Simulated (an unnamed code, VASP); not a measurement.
# Cross-check of W (W wire along [111], 2 atoms a period) between VASP and the unnamed code

One calculation is typed for both programs; each brings its own data sets. How far apart do they land? Of the first pair: The structure shown is the start of the unnamed-code relaxation below; VASP solves that cell, so the two are compared at the walk's first step.

Program: the unnamed code. Level of theory: plane waves, with VASP 6.6.1 beside it; PBE. Results are calculated unless marked as measured.

## (1) Set-up

The cell holds 2 atoms: 2 W. Cell: a = 9.042 Å, b = 8.094 Å, c = 2.745 Å, α = 90.0°, β = 90.0°, γ = 90.0°. Vacuum lies along a and b. The structure's axis is c.

Coordinates:

```cif
data_structure
_symmetry_space_group_name_H-M 'P 1'
_symmetry_Int_Tables_number 1
_cell_length_a 9.0420
_cell_length_b 8.0940
_cell_length_c 2.7453
_cell_angle_alpha 90.000
_cell_angle_beta 90.000
_cell_angle_gamma 90.000
_cell_volume 200.92
loop_
_atom_site_label
_atom_site_type_symbol
_atom_site_fract_x
_atom_site_fract_y
_atom_site_fract_z
_atom_site_occupancy
W1 W 0.37602 0.42006 0.00000 1
W2 W 0.62392 0.57995 0.66667 1
```

## (2) the unnamed code: relaxation, PBE

The unnamed code runs on its default PAW (the set named soft_2) files.

The two programs are compared at the cell with which this relaxation starts, whose forces are those of its first step.

File input.yaml:

```yaml
crystal:
  lattice:
    - [9.042, 0.0, 0.0]
    - [0.0, 8.094, 0.0]
    - [0.0, 0.0, 2.74530053]
  atoms:
    - { symbol: W, position: [0.376023004, 0.420064245, 0.0] }
    - { symbol: W, position: [0.62392485, 0.579953926, 0.666666667] }
kpoints:
  mp_grid: { grid: [1, 1, 30] }
scf:
  occupations: { method: fermi_dirac, width: 0.05 }
hamiltonian:
  xc: pbe
relax:
  cell: { fix: [a, b, alpha, beta, gamma] }
  max_steps: 60
```

Launch:

```bash
$ dft run input.yaml --threads 8 --pin off --max-ram 16384MiB --backend cpu --events-out ev --progress --plain --runs-dir out
```

Numbers of over 12 decimals in the logs are rounded to 6 here.

The program printed:

```text
Engine: dft, aarch64-unknown-linux-gnu
Pseudopotentials: kind: paw
Pseudopotential: W, paw, valence charge 14, recommended cutoff 420 eV (normal), W.paw
Functional definition: PBE
  parameter kappa = 0.804
  parameter beta = 0.066725
  exchange = pbe_x(kappa = kappa, mu = beta*pi^2/3)
  correlation = pbe_c(beta = beta)
Crystal: 2 atoms, lattice volume = 200.917 Å³
Basis set: ecut = 420 eV, 3973 PW (Γ), exchange–correlation on 128×120×40 points (8 copies of the dense FFT grid, shifted against one another)
Bands: 18, of which v1, the nominal top of the filled ones, is band 14 counted from 1 (13 counted from 0)
Symmetry: 2 space group operations
Space group: P-1 (ITA 2), of the structure as read, at distance tolerance 5.9e-5 Å
k-points: 16 of 30
Non-local potential: W, projectors of the file, l = 0: 3, l = 1: 2, l = 2: 2, l = 3: 1
PAW form: soft (Blöchl's): semilocal exchange-correlation on the pseudo side does not see the compensation charge
PAW one-centre angular grid: W, 590 points (default); XC on 64 Gauss nodes
Initial density: superposition of atomic densities (neutral atoms: chi_scale 0, normalization atom), corrected by the library's trained network
Initial wavefunctions: pseudopotential atomic-orbital guess
Functional: x = pbe(κ = 0.804, μ = 0.219515), c = pbe(β = 0.066725)
SCF iter   1: F=—  HF=-20760.163559 eV  |F-HF|=—  |Δ(HF+E_count)|=         —  Δρ=5.02e-3  dr2=3.14e-2  ethr=1.77e-3  ⟨swp⟩=5.2  Hψ=1323  notcnv=0
preconditioner: auto → LDOS  [metal: Δε(μ)=0.071 eV  Ē_g=2.375 eV  σ=0.050 eV  W_gap=0.31  n_scr=20 (ndim 8)  ℏωp=9.1 eV  f_vac=0.570  D(μ)=6.26/eV (n_scr^D=34)  β→1.0]
SCF iter   2: F=—  HF=-20760.167970 eV  |F-HF|=—  |Δ(HF+E_count)|=   4.41e-3  Δρ=2.15e-3  dr2=7.43e-3  ethr=1.12e-4  ⟨swp⟩=3.0  Hψ=704  notcnv=0
SCF iter   3: F=—  HF=-20760.166373 eV  |F-HF|=—  |Δ(HF+E_count)|=   1.60e-3  Δρ=5.32e-4  dr2=9.94e-4  ethr=2.65e-5  ⟨swp⟩=3.0  Hψ=586  notcnv=0
SCF iter   4: F=—  HF=-20760.166253 eV  |F-HF|=—  |Δ(HF+E_count)|=   1.20e-4  Δρ=1.92e-4  dr2=1.33e-4  ethr=3.55e-6  ⟨swp⟩=2.2  Hψ=400  notcnv=0
SCF iter   5: F=—  HF=-20760.166252 eV  |F-HF|=—  |Δ(HF+E_count)|=   1.42e-6  Δρ=7.53e-5  dr2=3.68e-5  ethr=4.76e-7  ⟨swp⟩=2.5  Hψ=488  notcnv=0
SCF iter   6: F=—  HF=-20760.166307 eV  |F-HF|=—  |Δ(HF+E_count)|=   5.45e-5  Δρ=1.21e-5  dr2=4.87e-7  ethr=1.32e-7  ⟨swp⟩=2.0  Hψ=386  notcnv=0
SCF iter   7: F=-20760.166307 eV  HF=-20760.166307 eV  |F-HF|=2.80e-8  |Δ(HF+E_count)|=   4.04e-7  Δρ=5.07e-6  dr2=6.74e-8  ethr=3.57e-10  ⟨swp⟩=5.0  Hψ=1140  notcnv=0
SCF 1 converged in 7 iterations: F = -20760.166307 eV  dr2 = 6.74e-8
  greatest PAW one-centre occupation: 1.000 electrons in one spin orbital (limit 2), on the W atom at site 1 (counted from 0), in its partial waves of l = 0
relax step   1: F+E_penalty+E_count = -20760.16630696 eV  Δ(F+E_penalty+E_count) = +0.000e0 eV  max|allowed force component| = 3.462e0 eV/Å  Δτ_max = 0.0000 Å  P = -6.328 GPa  Ω = 200.917 Å³  fix = [a, b, alpha, beta, gamma]  reactions: a -6.016, b -2.193 GPa; alpha -0.279, beta -0.485, gamma +3.581 GPa/rad  (7 SCF iters, dr2 threshold 1.00e-7 eV, accepted)
[...]
relax step   7: F+E_penalty+E_count = -20761.85835461 eV  Δ(F+E_penalty+E_count) = -2.226e-3 eV  max|allowed force component| = 5.416e-2 eV/Å  Δτ_max = 0.0113 Å  P = -0.062 GPa  Ω = 188.193 Å³  energy of the carried Pulay correction = +6.468e-4 eV  fix = [a, b, alpha, beta, gamma]  reactions: a +0.123, b -0.126 GPa; alpha +0.045, beta +0.079, gamma +0.036 GPa/rad  (6 SCF iters, dr2 threshold 2.00e-7 eV, accepted)
[...]
relax step   8: F+E_penalty+E_count = -20761.85969455 eV  Δ(F+E_penalty+E_count) = -1.340e-3 eV  max|allowed force component| = 3.639e-2 eV/Å  Δτ_max = 0.0462 Å  P = -0.046 GPa  Ω = 187.147 Å³  energy of the carried Pulay correction = +7.033e-4 eV  fix = [a, b, alpha, beta, gamma]  reactions: a +0.065, b -0.139 GPa; alpha -0.044, beta -0.062, gamma +0.067 GPa/rad  (7 SCF iters, dr2 threshold 1.83e-7 eV, accepted)
[...]
relax step   9: F+E_penalty+E_count = -20761.85998834 eV  Δ(F+E_penalty+E_count) = -2.938e-4 eV  max|allowed force component| = 7.609e-3 eV/Å  Δτ_max = 0.0378 Å  P = +0.002 GPa  Ω = 187.204 Å³  energy of the carried Pulay correction = +7.002e-4 eV  fix = [a, b, alpha, beta, gamma]  reactions: a +0.100, b -0.112 GPa; alpha +0.000, beta +0.005, gamma +0.044 GPa/rad  (7 SCF iters, dr2 threshold 8.28e-8 eV, accepted)
[...]
relax step  10: F+E_penalty+E_count = -20761.85929180 eV  Δ(F+E_penalty+E_count) = +6.965e-4 eV  max|allowed force component| = 7.634e-3 eV/Å  Δτ_max = 0.0000 Å  P = +0.003 GPa  Ω = 187.204 Å³  fix = [a, b, alpha, beta, gamma]  reactions: a +0.101, b -0.111 GPa; alpha +0.000, beta +0.005, gamma +0.044 GPa/rad  stress off target by 1.83e-2 GPa on what of the cell is left free  SCF on the basis re-selected at this cell (its energy is not comparable with the rows above)  (7 SCF iters)
basis re-selected at this cell: Δ(F+E_penalty+E_count) = +6.965e-4 eV, ΔP = +0.000 GPa vs the last step (what re-selecting the basis moved, of the pressure what is left beyond the Pulay correction that the steps carried, after the strain that the cell walked since its last selection, with what the two solves' SCF thresholds leave and, on support functions, any second-order correction that the steps lacked; it is no measure of the basis error at this ecutwfc). The dense FFT grid was sized anew with the basis: this SCF ran on 64×60×18 points, the steps before it on 64×60×20, so part of this shift can come from that change (see relax.cell in the input reference). [rest of the remark cut]
SCF converged after 7 iterations
Free energy (F): -20761.859292 eV
Harris-Foulkes:  -20761.859292 eV  (|F-HF|=0.00e0)
Internal energy: -20761.821425 eV  (E = F + TS)
E sigma→0 (E₀):  -20761.840358 eV
Entropy (-TS):   -0.037867 eV (-18.934 meV/atom)
Fermi energy:    0.482209 eV
--- Per-component energies (eV) ---
  E_band       = -769.938831
  E_kinetic    = 891.863875
  E_local      = -6838.518659  (includes V_loc(G=0)·N_el)
  E_nonlocal   = 10.563724
  E_hartree    = 2942.012073
  E_xc         = -525.686377
  E_vxc        = -466.696953  (∫ρ·V_xc dr)
  E_paw        = -17126.568141  (= ΣΔE_a)
  E_vpaw       = -251.174698  (= ΣTr[D̂ρ^β])
  E_aug_tail   = -0.000122  (compensation charges beyond the density's cutoff)
  E_ewald      = -115.487798
  E_smearing   = -0.037867  (= −TS)
  E_closure    = -0.000000  (closes the sum)
  Σ components = -20761.859292   (vs F -20761.859292, Δ=0.00e0)
--- Forces (eV/Å), atoms counted from 1 ---
  atom   1  W      0.00086372     0.00231166     0.00763364
  atom   2  W     -0.00086372    -0.00231166    -0.00763364
  max |Σ_I F_I| component: 0.00e0 eV/Å
--- Stress (GPa, compression-positive) ---
        0.100894      -0.043788      -0.005066
       -0.043788      -0.110981      -0.000236
       -0.005066      -0.000236       0.018295
  P = ⅓ Tr σ = 0.0027 GPa (0.027 kbar)
--- Relaxed structure (9 steps of the walk, 8 accepted, 1 SCFs on fresh bases) ---
  F+E_penalty+E_count = -20761.85929180 eV   max|allowed force component| = 7.634e-3 eV/Å   (the final SCF, on the basis selected at the relaxed cell)
  cell:  # Å, volume = 187.2038 Å³
    - [9.042, 0, 0]
    - [0, 8.094, 0]
    - [0, 0, 2.557920]
  atoms:
    - { symbol: W, position: [0.403004, 0.422961, 0.00362095] }
    - { symbol: W, position: [0.596944, 0.577057, 0.663046] }
```

Run time: 4.7 s. Hardware: 8 threads of Arm Neoverse V2, shared host; peak memory 0.53 GiB.

In the SCF lines HF is the Harris–Foulkes energy and dr2 the Hartree energy of the density residual, in eV; the loop may stop once dr2 is under the threshold and the program's other checks hold. Hψ counts applications of the Hamiltonian.

## (3) VASP: single point, PBE, start cell, pair 1

The same cell, functional, mesh and smearing now go to VASP, with its own data sets.

Lines of VASP's logs that name or quote its potential files are left out.

File INCAR:

```
SYSTEM = W
PREC = Accurate
ENCUT = 520
EDIFF = 1E-06
NELM = 120
ISMEAR = -1
SIGMA = 0.05
LREAL = .FALSE.
ALGO = Normal
GGA = PE
NBANDS = 12
LASPH = .TRUE.
LORBIT = 11
LWAVE = .FALSE.
LCHARG = .FALSE.
ISIF = 2
GGA_COMPAT = .FALSE.
```

File POSCAR:

```
W
1.0
    9.0420000000      0.0000000000      0.0000000000
    0.0000000000      8.0940000000      0.0000000000
    0.0000000000      0.0000000000      2.7453010000
W
2
Direct
    0.3760230038      0.4200642451      0.0000000000
    0.6239247954      0.5799539165      0.6666664238
```

File KPOINTS:

```
Automatic mesh
0
Gamma
1 1 30
0 0 0
```

The projector-augmented-wave data sets are W (PBE family, release 64).

Launch:

```bash
$ mpirun -np 1 vasp_std
```

The program printed:

```text
[banner, memory and clock lines left out]
running    1 mpi-ranks, on    1 nodes
 distrk:  each k-point on    1 cores,    1 groups
 distr:  one band on    1 cores,    1 groups

 POSCAR found type information on POSCAR W
 POSCAR found :  1 types and       2 ions
 LDA part: xc-table for (Slater+PW92), standard interpolation
 POSCAR, INCAR and KPOINTS ok, starting setup
 FFT: planning ... GRIDC
 FFT: planning ... GRID_SOFT
 FFT: planning ... GRID
 WAVECAR not read
 entering main loop
       N       E                     dE             d eps       ncg     rms          rms(c)
DAV:   1     0.380693268882E+02    0.38069E+02   -0.35432E+03   384   0.690E+02
DAV:   2    -0.117830264634E+02   -0.49852E+02   -0.46138E+02   700   0.102E+02
DAV:   3    -0.179355176131E+02   -0.61525E+01   -0.58644E+01   504   0.410E+01
DAV:   4    -0.181492318145E+02   -0.21371E+00   -0.20827E+00   588   0.790E+00
DAV:   5    -0.181519484237E+02   -0.27166E-02   -0.27109E-02   508   0.818E-01    0.126E+01
DAV:   6    -0.166947352627E+02    0.14572E+01   -0.24630E+00   416   0.786E+00    0.535E+00
DAV:   7    -0.164395879834E+02    0.25515E+00   -0.10668E+00   552   0.561E+00    0.679E-01
DAV:   8    -0.164333076409E+02    0.62803E-02   -0.29447E-02   420   0.959E-01    0.342E-01
DAV:   9    -0.164310058829E+02    0.23018E-02   -0.60130E-03   524   0.336E-01    0.873E-02
DAV:  10    -0.164310980080E+02   -0.92125E-04   -0.10096E-03   428   0.172E-01    0.437E-02
DAV:  11    -0.164312273525E+02   -0.12934E-03   -0.35244E-04   456   0.106E-01    0.298E-02
DAV:  12    -0.164314850704E+02   -0.25772E-03   -0.18209E-04   492   0.807E-02    0.935E-03
DAV:  13    -0.164315435331E+02   -0.58463E-04   -0.16800E-05   392   0.355E-02    0.458E-03
DAV:  14    -0.164315473670E+02   -0.38339E-05   -0.95619E-06   400   0.262E-02    0.180E-03
DAV:  15    -0.164315476959E+02   -0.32892E-06   -0.95064E-07   352   0.759E-03
   1 F= -.16431548E+02 E0= -.16405703E+02  d E =-.516887E-01
```

(Part 1 of 2 ends here.)

[Lines on the potential files, build, host, timing and source positions are cut from VASP's logs without a mark.]

[Logs are printed without paths, hosts, clocks, repeated set-up lines and the standing remarks that a program may print on its own settings, such as how far it seeks lower states.]

[Hosts, paths, dates, database ids (printed as entryN), source tags and the programs' standing remarks are cut or masked in the printed files.]

[VASP runs that did not converge can be left out without a line of their own.]
